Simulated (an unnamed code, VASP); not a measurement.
# Cross-check of MoCl2 (1T MoCl2 monolayer) between VASP and the unnamed code

Wanted: the spread between two codes on one cell, functional and k mesh. Of the first pair: The structure shown is the end of the unnamed-code relaxation below.

Main program and level: unnamed code; plane waves, with VASP 6.6.1 beside it; PBE.

## (1) Set-up

The cell holds 3 atoms: 1 Mo and 2 Cl. Its edges and angles: a = 3.175 Å, b = 3.175 Å, c = 15.950 Å, α = 90.0°, β = 90.0°, γ = 120.0°. As first built, before any earlier steps moved the atoms or strained the cell (in the runner's words): own sheet built from covalent radii; start for a relaxation. Vacuum lies along c.

## (2) the unnamed code: relaxation, PBE

The unnamed code runs on its PAW soft_1 files.

This run makes the geometry at which the two programs are then compared.

input.yaml reads:

```yaml
crystal:
  lattice:
    - [3.1750980678, 0.0, 0.0]
    - [-1.5875490339, 2.7497155862, 0.0]
    - [0.0, 0.0, 15.95]
  atoms:
    - { symbol: Mo, position: [0.0, 0.0, 0.5], spin: 2.0 }
    - { symbol: Cl, position: [0.3333333333, 0.6666666667, 0.6059212245] }
    - { symbol: Cl, position: [0.6666666667, 0.3333333333, 0.3940787755] }
magnetization:
  spin_polarized: true
kpoints:
  mp_grid: { grid: [9, 9, 1] }
scf:
  occupations: { method: fermi_dirac, width: 0.05 }
  max_iter: 100
  lower_state_search: "off"
hamiltonian:
  xc: pbe
  pseudopotentials: { kind: paw, paw: { folder: soft_1 } }
relax:
  adjacent_minimum: "off"
  f_tol: 0.01
  max_steps: 60
  cell: { fix: [c, alpha, beta] }
```

On the command line:

```sh
dft run input.yaml --threads 4 --pin off --max-ram 10240MiB --backend cpu --events-out ev --progress --plain --runs-dir out
```

Numbers of over 12 decimals in the logs are rounded to 6 here.

What it wrote:

```text
Engine: dft, x86_64-unknown-linux-gnu
Pseudopotentials: kind: paw
Pseudopotential: Mo, paw, valence charge 14, recommended cutoff 420 eV (normal), soft_1/Mo.paw
Pseudopotential: Cl, paw, valence charge 7, recommended cutoff 420 eV (normal), soft_1/Cl.paw
Functional definition: PBE
  parameter kappa = 0.804
  parameter beta = 0.066725
  exchange = pbe_x(kappa = kappa, mu = beta*pi^2/3)
  correlation = pbe_c(beta = beta)
Crystal: 3 atoms, lattice volume = 139.253 Å³
Basis set: ecut = 420 eV, 2717 PW (Γ), exchange–correlation on 48×48×216 points (8 copies of the dense FFT grid, shifted against one another)
Bands: 19, of which v1, the nominal top of the filled ones, is band 14 counted from 1 (13 counted from 0)
Symmetry: 12 space group operations
Space group: P-3m1 (ITA 164), of the structure as read, at distance tolerance 5.2e-5 Å
Magnetic group: BNS 164.85 (UNI 1315), of the structure as read, at distance tolerance 5.2e-5 Å
k-points: 12 of 81
Non-local potential: Mo, projectors of the file, l = 0: 3, l = 1: 2, l = 2: 2, l = 3: 1
Non-local potential: Cl, projectors of the file, l = 0: 2, l = 1: 2, l = 2: 1
PAW form: soft (Blöchl's): semilocal exchange-correlation on the pseudo side does not see the compensation charge
PAW one-centre angular grid: Mo, 590 points (default); XC on 64 Gauss nodes
PAW one-centre angular grid: Cl, 110 points (default); XC on 64 Gauss nodes
Initial density: superposition of atomic densities (neutral atoms: chi_scale 0, normalization atom)
Starting moments: Σ|m| = 2 μB on 1 of 3 sites
Initial wavefunctions: pseudopotential atomic-orbital guess
Functional: x = pbe(κ = 0.804, μ = 0.219515), c = pbe(β = 0.066725)
SCF iter   1: F=—  HF=-7116.659579 eV  |F-HF|=—  |Δ(HF+E_count)|=         —  Δρ=4.25e-2 (↑4.25e-2 ↓2.22e-2)  dr2=2.18e0  dr2_m=9.85e-1  M=0.642 μB ∫|m|=0.765 μB  β_m=0.30  ethr=3.10e-3  ⟨swp⟩=10.6  Hψ=3321  notcnv=0
preconditioner: auto → LDOS  [metal: Δε(μ)=0.098 eV  Ē_g=10.672 eV  σ=0.050 eV  W_gap=0.44  n_scr=10 (ndim 8)  ℏωp=14.1 eV  f_vac=0.579  D(μ)=1.74/eV (n_scr^D=6)]
spin=Collinear: LDOS preconditioning applied to the charge; magnetization (m = ρ↑ − ρ↓) channel mixes plain (no charge-response kernel on spin).
SCF iter   2: F=—  HF=-7116.391326 eV  |F-HF|=—  |Δ(HF+E_count)|=   2.68e-1  Δρ=2.95e-2 (↑2.95e-2 ↓1.73e-2)  dr2=8.14e-1  dr2_m=5.53e-1  M=0.546 μB ∫|m|=0.659 μB  β_m=0.30  ethr=3.10e-3  ⟨swp⟩=3.0  Hψ=994  notcnv=0  defer=3
SCF iter   3: F=—  HF=-7116.295468 eV  |F-HF|=—  |Δ(HF+E_count)|=   9.59e-2  Δρ=1.70e-2 (↑1.70e-2 ↓1.55e-2)  dr2=8.09e-2  dr2_m=3.12e-1  M=0.464 μB ∫|m|=0.565 μB  β_m=0.30  ethr=2.91e-3  ⟨swp⟩=2.9  Hψ=869  notcnv=0  defer=3
SCF iter   4: F=—  HF=-7116.349962 eV  |F-HF|=—  |Δ(HF+E_count)|=   5.45e-2  Δρ=1.32e-2 (↑1.32e-2 ↓1.26e-2)  dr2=5.44e-3  dr2_m=2.10e-1  M=0.338 μB ∫|m|=0.433 μB  β_m=0.30  ethr=2.89e-4  ⟨swp⟩=3.7  Hψ=1007  notcnv=0
SCF iter   5: F=—  HF=-7116.392248 eV  |F-HF|=—  |Δ(HF+E_count)|=   4.23e-2  Δρ=1.08e-2 (↑1.08e-2 ↓1.05e-2)  dr2=1.92e-3  dr2_m=1.43e-1  M=0.239 μB ∫|m|=0.325 μB  β_m=0.30  ethr=1.94e-5  ⟨swp⟩=2.2  Hψ=762  notcnv=0
SCF iter   6: F=—  HF=-7116.423188 eV  |F-HF|=—  |Δ(HF+E_count)|=   3.09e-2  Δρ=8.40e-3 (↑8.40e-3 ↓8.29e-3)  dr2=3.18e-4  dr2_m=8.87e-2  M=0.190 μB ∫|m|=0.259 μB  β_m=0.30  ethr=6.85e-6  ⟨swp⟩=2.3  Hψ=845  notcnv=0
SCF iter   7: F=—  HF=-7116.441640 eV  |F-HF|=—  |Δ(HF+E_count)|=   1.85e-2  Δρ=6.37e-3 (↑6.37e-3 ↓6.17e-3)  dr2=1.18e-4  dr2_m=5.02e-2  M=0.175 μB ∫|m|=0.225 μB  β_m=0.30  ethr=1.14e-6  ⟨swp⟩=3.2  Hψ=930  notcnv=0
SCF iter   8: F=—  HF=-7116.452090 eV  |F-HF|=—  |Δ(HF+E_count)|=   1.05e-2  Δρ=4.66e-3 (↑4.66e-3 ↓4.66e-3)  dr2=4.39e-6  dr2_m=2.77e-2  M=0.169 μB ∫|m|=0.202 μB  β_m=0.30  ethr=4.21e-7  ⟨swp⟩=2.7  Hψ=878  notcnv=0
Mixer restart at iter 8: flushing history
spin-set hold released at iteration 8 (site moments contracting): the magnetisation degrees of freedom join the quasi-Newton model from the next iteration; the mixer history was flushed
SCF iter   9: F=—  HF=-7116.457995 eV  |F-HF|=—  |Δ(HF+E_count)|=   5.90e-3  Δρ=3.50e-3 (↑3.50e-3 ↓3.49e-3)  dr2=2.30e-6  dr2_m=1.56e-2  M=0.161 μB ∫|m|=0.183 μB  β_m=0.65  ethr=1.57e-8  ⟨swp⟩=4.2  Hψ=1129  notcnv=0
SCF iter  10: F=—  HF=-7116.466982 eV  |F-HF|=—  |Δ(HF+E_count)|=   8.99e-3  Δρ=6.14e-4 (↑6.09e-4 ↓6.14e-4)  dr2=1.47e-6  dr2_m=4.77e-4  M=0.098 μB ∫|m|=0.100 μB  β_m=0.82  ethr=8.21e-9  ⟨swp⟩=5.5  Hψ=1555  notcnv=0
SCF iter  11: F=—  HF=-7116.467621 eV  |F-HF|=—  |Δ(HF+E_count)|=   6.40e-4  Δρ=3.19e-4 (↑3.17e-4 ↓3.19e-4)  dr2=6.85e-8  dr2_m=1.29e-4  M=0.068 μB ∫|m|=0.069 μB  β_m=0.91  ethr=5.25e-9  ⟨swp⟩=4.2  Hψ=1361  notcnv=0
SCF iter  12: F=—  HF=-7116.468000 eV  |F-HF|=—  |Δ(HF+E_count)|=   3.79e-4  Δρ=1.01e-4 (↑1.01e-4 ↓1.01e-4)  dr2=5.57e-7  dr2_m=1.29e-5  M=0.022 μB ∫|m|=0.022 μB  β_m=0.96  ethr=2.45e-10  ⟨swp⟩=5.3  Hψ=1631  notcnv=0
[...]
SCF 1 converged in 17 iterations: F = -7116.468046 eV  dr2 = 1.56e-11
  greatest PAW one-centre occupation: 0.999 electrons in one spin orbital (limit 2), on the Mo atom at site 0 (counted from 0), in its partial waves of l = 0
relax step   1: F+E_penalty+E_count = -7116.46804634 eV  Δ(F+E_penalty+E_count) = +0.000e0 eV  max|allowed force component| = 3.633e-2 eV/Å  Δτ_max = 0.0000 Å  P = -0.091 GPa  Ω = 139.253 Å³  fix = [c, alpha, beta]  reactions: c -0.142 GPa  (17 SCF iters, dr2 threshold 1.00e-7 eV, accepted)
[...]
relax step   2: F+E_penalty+E_count = -7116.46817217 eV  Δ(F+E_penalty+E_count) = -1.258e-4 eV  max|allowed force component| = 3.546e-3 eV/Å  Δτ_max = 0.0039 Å  P = +0.004 GPa  Ω = 139.262 Å³  energy of the carried Pulay correction = -3.608e-7 eV  fix = [c, alpha, beta]  reactions: c +0.013 GPa  (6 SCF iters, dr2 threshold 8.25e-8 eV, accepted)
[...]
relax step   3: F+E_penalty+E_count = -7116.46817217 eV  Δ(F+E_penalty+E_count) = -1.201e-10 eV  max|allowed force component| = 3.524e-3 eV/Å  Δτ_max = 0.0000 Å  P = +0.004 GPa  Ω = 139.262 Å³  fix = [c, alpha, beta]  reactions: c +0.013 GPa  stress off target by 8.50e-4 GPa on what of the cell is left free  SCF on the basis re-selected at this cell (its energy is not comparable with the rows above)  (6 SCF iters)
basis re-selected at this cell: Δ(F+E_penalty+E_count) = -1.201e-10 eV, ΔP = +0.000 GPa vs the last step (what re-selecting the basis moved, of the pressure what is left beyond the Pulay correction that the steps carried, after the strain that the cell walked since its last selection, with what the two solves' SCF thresholds leave and, on support functions, any second-order correction that the steps lacked; it is no  [...]
SCF converged after 6 iterations
Magnetization: -0.0000 μB (14.0000 up, 14.0000 down)
Absolute magnetization: 0.0000 μB (∫|ρ↑−ρ↓|, with the PAW one-centre terms)
Spin contamination: 0.0000 ħ² per cell (⟨S²⟩ above its minimum at these occupations)
Per-site moments (μB) at R_I (Å): [(-8.978441523200297e-6, 1.027258), (-3.086127042776723e-7, 1.027258), (-3.0861270430316953e-7, 1.027258)]
Free energy (F): -7116.468172 eV
Harris-Foulkes:  -7116.468172 eV  (|F-HF|=4.55e-12)
Internal energy: -7116.451705 eV  (E = F + TS)
E sigma→0 (E₀):  -7116.459938 eV
Entropy (-TS):   -0.016467 eV (-5.489 meV/atom)
Fermi energy:    2.137165 eV
--- Per-component energies (eV) ---
  E_band       = -427.235543
  E_kinetic    = 728.547216
  E_local      = -12571.457384  (includes V_loc(G=0)·N_el)
  E_nonlocal   = 213.267782
  E_hartree    = 5909.984348
  E_xc         = -390.350680
  E_vxc        = -451.786033  (∫ρ·V_xc dr)
  E_paw        = -4530.582726  (= ΣΔE_a)
  E_vpaw       = -165.775965  (= ΣTr[D̂ρ^β])
  E_aug_tail   = 0.000281  (compensation charges beyond the density's cutoff)
  E_ewald      = 3524.139459
  E_smearing   = -0.016467  (= −TS)
  E_closure    = -0.000000  (closes the sum)
  Σ components = -7116.468172   (vs F -7116.468172, Δ=0.00e0)
--- Forces (eV/Å), atoms counted from 1 ---
  atom   1  Mo     0.00000000    -0.00000000     0.00000000
  atom   2  Cl    -0.00000000     0.00000000     0.00352363
  atom   3  Cl     0.00000000    -0.00000000    -0.00352363
  max |Σ_I F_I| component: 8.67e-19 eV/Å
--- Stress (GPa, compression-positive) ---
       -0.000850       0.000000       0.000000
        0.000000      -0.000850       0.000000
        0.000000       0.000000       0.013491
  P = ⅓ Tr σ = 0.0039 GPa (0.039 kbar)
--- Relaxed structure (2 steps of the walk, 2 accepted, 1 SCFs on fresh bases) ---
  F+E_penalty+E_count = -7116.46817217 eV   max|allowed force component| = 3.524e-3 eV/Å   (the final SCF, on the basis selected at the relaxed cell)
  cell:  # Å, volume = 139.2623 Å³
    - [3.175200, 0.0, 0]
    - [-1.587600, 2.749804, 0]
    - [0, 0, 15.95]
  atoms:
    - { symbol: Mo, position: [0, 0, 0.5] }
    - { symbol: Cl, position: [0.333333, 0.666667, 0.605677] }
    - { symbol: Cl, position: [0.666667, 0.333333, 0.394323] }
```

Run time: 2.5 s. Hardware: 4 threads of Intel Xeon Platinum 8559C (Emerald Rapids), shared host; peak memory 0.46 GiB.

In the SCF lines HF is the Harris–Foulkes energy and dr2 the Hartree energy of the density residual, in eV; the loop may stop once dr2 is under the threshold and the program's other checks hold. Hψ counts applications of the Hamiltonian.

## (3) VASP: single point, PBE, cell relaxed in part, pair 1

The same cell, functional, mesh and smearing now go to VASP, with its own data sets.

Lines of VASP's logs that name or quote its potential files are left out.

INCAR reads:

```
SYSTEM = MoCl2
PREC = Accurate
ENCUT = 500
EDIFF = 1E-06
NELM = 200
ISMEAR = -1
SIGMA = 0.05
LREAL = .FALSE.
ALGO = Normal
GGA = PE
NBANDS = 21
ISPIN = 2
MAGMOM = -0 -0 -0
LASPH = .TRUE.
LMAXMIX = 4
LORBIT = 11
LWAVE = .FALSE.
LCHARG = .FALSE.
ISIF = 2
GGA_COMPAT = .FALSE.
```

POSCAR reads:

```
MoCl2
1.0
    3.1751998955      0.0000000000      0.0000000000
   -1.5875999478      2.7498037716      0.0000000000
    0.0000000000      0.0000000000     15.9500000000
Mo Cl
1 2
Direct
    0.0000000000      0.0000000000      0.5000000000
    0.3333333333      0.6666666667      0.6056769730
    0.6666666667      0.3333333333      0.3943230270
```

KPOINTS reads:

```
Automatic mesh
0
Gamma
9 9 1
0 0 0
```

The projector-augmented-wave data sets are Mo_sv and Cl (PBE family, release 64).

On the command line:

```sh
mpirun -np 1 vasp_std
```

What it wrote:

```text
[banner, memory and clock lines left out]
running    1 mpi-ranks, on    1 nodes
 distrk:  each k-point on    1 cores,    1 groups
 distr:  one band on    1 cores,    1 groups

 POSCAR found type information on POSCAR MoCl
 POSCAR found :  2 types and       3 ions
 LDA part: xc-table for (Slater+PW92), standard interpolation
 POSCAR, INCAR and KPOINTS ok, starting setup
 FFT: planning ... GRIDC
 FFT: planning ... GRID_SOFT
 FFT: planning ... GRID
 WAVECAR not read
 entering main loop
       N       E                     dE             d eps       ncg     rms          rms(c)
DAV:   1     0.197968060718E+03    0.19797E+03   -0.14611E+04  1248   0.108E+03
DAV:   2    -0.272795910006E+01   -0.20070E+03   -0.19493E+03  1374   0.257E+02
DAV:   3    -0.163808036544E+02   -0.13653E+02   -0.13369E+02  1243   0.622E+01
DAV:   4    -0.166492786647E+02   -0.26848E+00   -0.26768E+00  1290   0.915E+00
DAV:   5    -0.166555521558E+02   -0.62735E-02   -0.62701E-02  1291   0.134E+00    0.175E+01
DAV:   6    -0.160837196771E+02    0.57183E+00   -0.24256E+00  1083   0.103E+01    0.761E+00
DAV:   7    -0.160322826046E+02    0.51437E-01   -0.46322E-01  1128   0.404E+00    0.284E+00
DAV:   8    -0.160209413370E+02    0.11341E-01   -0.78066E-02  1218   0.185E+00    0.832E-01
DAV:   9    -0.160193305167E+02    0.16108E-02   -0.68225E-03  1247   0.480E-01    0.365E-01
DAV:  10    -0.160183998573E+02    0.93066E-03   -0.30736E-03  1188   0.365E-01    0.898E-02
DAV:  11    -0.160182341505E+02    0.16571E-03   -0.20648E-04  1151   0.930E-02    0.267E-02
DAV:  12    -0.160181469569E+02    0.87194E-04   -0.33239E-05  1358   0.286E-02    0.273E-02
DAV:  13    -0.160180926197E+02    0.54337E-04   -0.59461E-05  1190   0.324E-02    0.172E-02
DAV:  14    -0.160181119540E+02   -0.19334E-04   -0.49845E-05  1080   0.299E-02    0.987E-03
DAV:  15    -0.160181627775E+02   -0.50824E-04   -0.14948E-05  1254   0.193E-02    0.836E-03
DAV:  16    -0.160181977886E+02   -0.35011E-04   -0.18487E-06  1050   0.667E-03    0.501E-03
DAV:  17    -0.160182360513E+02   -0.38263E-04   -0.21671E-06  1042   0.691E-03    0.305E-03
DAV:  18    -0.160182563674E+02   -0.20316E-04   -0.28739E-07   833   0.259E-03    0.276E-03
DAV:  19    -0.160182757883E+02   -0.19421E-04   -0.95503E-07   923   0.298E-03    0.191E-03
DAV:  20    -0.160182792028E+02   -0.34146E-05   -0.83449E-08   766   0.114E-03    0.118E-03
DAV:  21    -0.160182801305E+02   -0.92768E-06   -0.27243E-08   739   0.567E-04
   1 F= -.16018280E+02 E0= -.16010032E+02  d E =-.164953E-01  mag=     0.0000
```

OUTCAR, selected parts (step 3):

```text
ion  position               nearest neighbor table
   1  0.000  0.000  0.500-   2 2.49   3 2.49   3 2.49   2 2.49   3 2.49   2 2.49
   2  0.333  0.667  0.606-   1 2.49   1 2.49   1 2.49
   3  0.667  0.333  0.394-   1 2.49   1 2.49   1 2.49

  LATTYP: Found a hexagonal cell.
 ALAT       =     3.1751998955
 C/A-ratio  =     5.0233057839

 Subroutine GETGRP returns: Found 12 space group operations
 (whereof 12 operations were pure point group operations)

The static configuration has the point symmetry D_3d.

 Found     12 irreducible k-points:

   k-points           NKPTS =     12   k-points in BZ     NKDIM =     12   number of bands    NBANDS=     21

   dimension x,y,z NGX =    24 NGY =   24 NGZ =  120
   dimension x,y,z NGXF=    48 NGYF=   48 NGZF=  240

   ENCUT  =  500.0 eV  36.75 Ry    6.06 a.u.   5.79  5.79 29.08*2*pi/ulx,y,z

   NELECT =      28.0000    total number of electrons

 k-points in reciprocal lattice and weights: Automatic mesh
   0.00000000  0.00000000  0.00000000       0.012
   0.11111111 -0.00000000  0.00000000       0.074
   0.22222222  0.00000000  0.00000000       0.074
   0.33333333  0.00000000  0.00000000       0.074
   0.44444444  0.00000000  0.00000000       0.074
   0.11111111  0.11111111  0.00000000       0.074
   0.22222222  0.11111111  0.00000000       0.148
   0.33333333  0.11111111  0.00000000       0.148
   0.44444444  0.11111111  0.00000000       0.074
   0.22222222  0.22222222  0.00000000       0.074
   0.33333333  0.22222222  0.00000000       0.148
   0.33333333  0.33333333  0.00000000       0.025

 average (electrostatic) potential at core
       1 -81.7865       2 -97.0894       3 -97.0894

 E-fermi :   0.7736

 spin component 1
 k-point     1 :       0.0000    0.0000    0.0000
  band No.  band energies     occupation
    ...
     11      -2.7411      1.00000
     12      -2.7411      1.00000
     13      -1.4597      1.00000
     14      -0.2514      1.00000
     15      -0.2514      1.00000
     16       1.6627      0.00000
     17       1.6627      0.00000
     18       3.6342      0.00000
     19       4.3570      0.00000
     20       4.7827      0.00000
    ...

 k-point     2 :       0.1111   -0.0000    0.0000
  band No.  band energies     occupation
    ...
     11      -3.5718      1.00000
     12      -2.9817      1.00000
     13      -1.2999      1.00000
     14      -0.2964      1.00000
     15       0.0130      1.00000
     16       1.5295      0.00000
     17       1.7242      0.00000
     18       4.0285      0.00000
     19       4.6401      0.00000
     20       5.1209      0.00000
    ...

 k-point     3 :       0.2222    0.0000    0.0000
  band No.  band energies     occupation
    ...
     11      -4.3263      1.00000
     12      -3.3599      1.00000
     13      -1.4166      1.00000
     14      -0.0612      1.00000
     15       0.5913      0.97456
     16       1.6853      0.00000
     17       1.8970      0.00000
     18       4.8506      0.00000
     19       5.3758      0.00000
     20       5.6675      0.00000
    ...

 k-point     4 :       0.3333    0.0000    0.0000
  band No.  band energies     occupation
    ...
     10      -4.8530      1.00000
     11      -4.5925      1.00000
     12      -3.5688      1.00000
     13      -1.8624      1.00000
     14       0.7662      0.53679
     15       1.3093      0.00002
     16       2.0813      0.00000
     17       2.3131      0.00000
     18       5.1309      0.00000
     19       6.0900      0.00000
    ...

 k-point     5 :       0.4444    0.0000    0.0000
  band No.  band energies     occupation
    ...
      9      -5.8351      1.00000
     10      -4.7933      1.00000
     11      -4.7631      1.00000
     12      -3.6567      1.00000
     13      -2.1660      1.00000
     14       1.6365      0.00000
     15       1.8811      0.00000
     16       2.2050      0.00000
     17       2.9758      0.00000
     18       4.6985      0.00000
    ...

 k-point     6 :       0.1111    0.1111    0.0000
  band No.  band energies     occupation
    ...
     11      -4.0977      1.00000
     12      -3.4916      1.00000
     13      -1.0947      1.00000
     14      -0.4558      1.00000
     15       0.5069      0.99520
     16       1.7026      0.00000
     17       1.7151      0.00000
     18       4.6170      0.00000
     19       5.1484      0.00000
     20       5.6111      0.00000
    ...

  Total       -0.0296394     -0.0296394      0.0195931      0.0000000      0.0000000      0.0000000
  in kB       -0.3409934     -0.3409934      0.2254140      0.0000000      0.0000000      0.0000000
  external PRESSURE =      -0.1521909 kB  Pullay stress =       0.0000000 kB

  energy-cutoff  :      500.00
  volume of cell :      139.26
      direct lattice vectors                 reciprocal lattice vectors
     3.175199896  0.000000000  0.000000000     0.314940801  0.181831157  0.000000000
    -1.587599948  2.749803772  0.000000000     0.000000000  0.363662313  0.000000000
     0.000000000  0.000000000 15.950000000     0.000000000  0.000000000  0.062695925

 POSITION                                       TOTAL-FORCE (eV/Angst)
 -----------------------------------------------------------------------------------
      0.00000      0.00000      7.97500         0.000000      0.000000      0.000000
     -0.00000      1.83320      9.66055        -0.000000      0.000000      0.016511
      1.58760      0.91660      6.28945         0.000000     -0.000000     -0.016511
 -----------------------------------------------------------------------------------
    total drift:                               -0.000000      0.000000      0.000000

  FREE ENERGIE OF THE ION-ELECTRON SYSTEM (eV)
  ---------------------------------------------------
  free  energy   TOTEN  =       -16.0182801305 eV

  energy  without entropy=      -16.0017848627  energy(sigma->0) =      -16.01003250

 total charge
# of ion       s       p       d       tot
------------------------------------------
    1        2.204   6.119   3.948  12.271
    2        1.604   3.506   0.000   5.110
    3        1.604   3.506   0.000   5.110
--------------------------------------------------
tot          5.413  13.131   3.948  22.491

 magnetization (x)
# of ion       s       p       d       tot
------------------------------------------
    1        0.000   0.000   0.000   0.000
    2        0.000  -0.000   0.000  -0.000
    3        0.000  -0.000   0.000  -0.000
--------------------------------------------------
tot          0.000  -0.000   0.000   0.000

[... 2 further parts left out ...]
```

This run allows spin, but its moments start at zero, where symmetry between the spins tends to hold them, although Mo can carry a moment.

## (4) Comparison

Known differences besides the potentials themselves: the cutoff is 420 eV in the unnamed code and 500 eV in VASP; the unnamed code's pressure holds a Pulay correction, VASP's none. Total energies have different zeros and are not compared.

Compared:

```tsv
quantity	unnamed code	VASP	difference
pressure (GPa)	0.00	-0.02	+0.02
```

The largest component of a force difference here is 13 meV/Å. Where the cell holds vacuum, a pressure given here is an average over it and none of the material.

[end of part 1 of 2]

[Lines on the potential files, build, host, timing and source positions are cut from VASP's logs without a mark.]

[Logs are printed without paths, hosts, clocks, repeated set-up lines and the standing remarks that a program may print on its own settings, such as how far it seeks lower states.]

[Hosts, paths, dates, database ids (printed as entryN), source tags and the programs' standing remarks are cut or masked in the printed files.]

[VASP runs that did not converge can be left out without a line of their own.]
